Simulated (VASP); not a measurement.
Computed with PBE GGA, VASP's PBE PAW potentials (set 64) (plane waves; VASP).

Input for VASP

**INCAR**
```
SYSTEM = MgS
PREC = Accurate
ENCUT = 400
EDIFF = 1E-6
NELM = 100
ALGO = Normal
LREAL = .FALSE.
LASPH = .TRUE.
ISMEAR = 0
SIGMA = 0.05
GGA = PE
LWAVE = .FALSE.
LCHARG = .FALSE.
ISIF = 2
```

File POSCAR:
```
MgS
2.6758360
  0.0000000000   0.9617409288   1.0000000000
  0.9450474543   0.0000000000   1.0000000000
  0.9450474543   0.9617409288   0.0000000000
Mg S
1 1
direct
  0.0000000000   0.0000000000   0.0000000000
  0.4879580000   0.5120420000   0.5120420000
```

KPOINTS:
```
Automatic mesh
0
G
 8 8 8
```

POTCAR, in this order: Mg S (PBE.64 set). Program: vasp_std.

What does the run give for the energy per atom (σ→0), pressure, largest force?

The energy per atom (σ→0) comes out as -4.235 eV/atom and the pressure is 2.36 GPa. The largest force comes out as 0.290 eV/Å.

### OSZICAR
```
...
DAV:   6    -0.851090563749E+01    0.36553E+00   -0.93275E-01  1560   0.482E+00    0.353E+00
DAV:   7    -0.846958013399E+01    0.41326E-01   -0.24124E-01  1920   0.263E+00    0.235E+00
DAV:   8    -0.846975495439E+01   -0.17482E-03   -0.13085E-02  1688   0.962E-01    0.898E-01
DAV:   9    -0.846958376787E+01    0.17119E-03   -0.54383E-04  1960   0.190E-01    0.261E-01
DAV:  10    -0.846962416669E+01   -0.40399E-04   -0.13954E-04  2208   0.789E-02    0.165E-02
DAV:  11    -0.846962154149E+01    0.26252E-05   -0.18636E-05  1824   0.224E-02    0.738E-03
DAV:  12    -0.846962160188E+01   -0.60382E-07   -0.40362E-07  1064   0.550E-03
   1 F= -.84696216E+01 E0= -.84696216E+01  d E =-.472612E-11
```

The compound is MgS in a distorted rock salt structure: the cubic cell is strained to a face-centred orthorhombic one, and atoms are displaced from their ideal sites. Neither was relaxed.
